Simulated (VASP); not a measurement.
All values below come from PBE GGA, VASP's PBE PAW potentials (set 64) (plane waves; VASP 6.6.1).

VASP ran on this input.

**INCAR**
```
# general
SYSTEM =PbI2
PREC   =Accurate
ENCUT  =400
LREAL  =F
LASPH  =T

# electronic loop
EDIFF  =1E-6
NELM   =100
ALGO   =Normal
LMAXMIX=4

# smearing
ISMEAR =0
SIGMA  =0.05

# functional
GGA    =PE

# ions
ISIF   =2

# output
LWAVE  =F
LCHARG =F
```

KPOINTS:
```
Automatic mesh
0
Monkhorst-Pack
8 8 5
0 0 0
```

File POSCAR:
```
PbI2
1
    2.2800000000    -3.9490760000     0.0000000000
    2.2800000000     3.9490760000     0.0000000000
    0.0000000000     0.0000000000     6.9800000000
Pb I
1 2
Direct
  0.0000000000   0.0000000000   0.0000000000
  0.3333330000   0.6666670000   0.2680000000
  0.6666670000   0.3333330000   0.7320000000
```

POTCAR, in this order: Pb_d I (PBE.64 set). Program: vasp_std.

The resulting files:

**OSZICAR**
```
       N       E                     dE             d eps       ncg     rms          rms(c)
DAV:   1     0.214020703599E+03    0.21402E+03   -0.10348E+04  3320   0.112E+03
DAV:   2     0.984909252416E+01   -0.20417E+03   -0.19962E+03  3912   0.305E+02
DAV:   3    -0.817189593918E+01   -0.18021E+02   -0.17882E+02  4232   0.990E+01
DAV:   4    -0.873142211028E+01   -0.55953E+00   -0.55901E+00  4558   0.223E+01
DAV:   5    -0.873998038632E+01   -0.85583E-02   -0.85577E-02  4114   0.223E+00    0.360E+00
DAV:   6    -0.856038868131E+01    0.17959E+00   -0.46643E-01  4170   0.488E+00    0.243E+00
DAV:   7    -0.855709573639E+01    0.32929E-02   -0.18172E-01  4020   0.224E+00    0.111E+00
DAV:   8    -0.855935930604E+01   -0.22636E-02   -0.23722E-02  3444   0.148E+00    0.229E-01
DAV:   9    -0.855944549050E+01   -0.86184E-04   -0.29311E-03  3594   0.457E-01    0.100E-01
DAV:  10    -0.855958559349E+01   -0.14010E-03   -0.38370E-04  3500   0.160E-01    0.303E-02
DAV:  11    -0.855960390719E+01   -0.18314E-04   -0.46358E-05  3984   0.423E-02    0.131E-02
DAV:  12    -0.855960535773E+01   -0.14505E-05   -0.10998E-05  3670   0.203E-02    0.362E-03
DAV:  13    -0.855960542295E+01   -0.65225E-07   -0.70026E-07  2182   0.574E-03
   1 F= -.85596054E+01 E0= -.85596054E+01  d E =-.478016E-13
```

**OUTCAR**
```
------------------------ aborting loop because EDIFF is reached ----------------------------------------
  FORCE on cell =-STRESS in cart. coord.  units (eV):
  Direction    XX          YY          ZZ          XY          YZ          ZX
  --------------------------------------------------------------------------------------
  Total        1.1380034      1.1380035      1.1608115      0.0000000      0.0000000      0.0000000
  in kB       14.5056895     14.5056907     14.7964160      0.0000000      0.0000000      0.0000000
  external PRESSURE =      14.6025987 kB  Pullay stress =       0.0000000 kB
  volume of cell :      125.69
      direct lattice vectors                 reciprocal lattice vectors
     2.280000000 -3.949076000  0.000000000     0.219298246 -0.126611896  0.000000000
     2.280000000  3.949076000  0.000000000     0.219298246  0.126611896  0.000000000
     0.000000000  0.000000000  6.980000000     0.000000000  0.000000000  0.143266476
  FREE ENERGIE OF THE ION-ELECTRON SYSTEM (eV)
  ---------------------------------------------------
  free  energy   TOTEN  =        -8.5596054230 eV

  energy  without entropy=       -8.5596054230  energy(sigma->0) =       -8.55960542
```
(Selected blocks of OUTCAR.)

File OUTCAR:
```
 val. band max:        2.6230049720   @ k =  -0.0625   0.0625   0.4000

 cond. band min:       5.0333472512   @ k =  -0.0625   0.0625   0.4000


 Fermi energy:         2.8577368263

 k-point     1 :       0.0625    0.0625    0.0000
  band No.  band energies     occupation
      1     -13.4796      2.00000
      2     -13.4744      2.00000
      3     -13.4608      2.00000
      4     -13.4560      2.00000
      5     -13.4544      2.00000
      6      -9.4757      2.00000
      7      -8.7666      2.00000
      8      -4.2961      2.00000
      9       0.8303      2.00000
     10       1.2251      2.00000
     11       1.6779      2.00000
     12       1.6938      2.00000
     13       2.0799      2.00000
     14       2.2619      2.00000
     15       5.4189      0.00000
     16       5.7775      0.00000
     17       6.0893      0.00000
     18       9.5358      0.00000

 k-point     2 :       0.1875    0.0625    0.0000
  band No.  band energies     occupation
      1     -13.4912      2.00000
      2     -13.4717      2.00000
      3     -13.4594      2.00000
      4     -13.4558      2.00000
      5     -13.4517      2.00000
      6      -9.3129      2.00000
      7      -8.7042      2.00000
      8      -4.4039      2.00000
      9       0.1989      2.00000
     10       0.6691      2.00000
     11       1.1991      2.00000
     12       1.7987      2.00000
     13       2.0271      2.00000
     14       2.4533      2.00000
     15       5.5597      0.00000
     16       6.0970      0.00000
     17       6.2860      0.00000
     18       8.7164      0.00000

 k-point     3 :       0.3125    0.0625    0.0000
  band No.  band energies     occupation
      1     -13.5055      2.00000
      2     -13.4702      2.00000
      3     -13.4617      2.00000
      4     -13.4508      2.00000
      5     -13.4468      2.00000
      6      -9.0768      2.00000
      7      -8.6536      2.00000
      8      -4.5925      2.00000
      9      -0.1312      2.00000
...
```

Unless said otherwise, spin-orbit coupling is left out, though it shifts the bands of the heavy elements here.

The compound is PbI2 in the 1T layered structure. The cell was not relaxed at this level. The run is one of a series of settings (KPOINTS 8×8×5 Monkhorst-Pack mesh against the base run), some of them coarse on purpose.
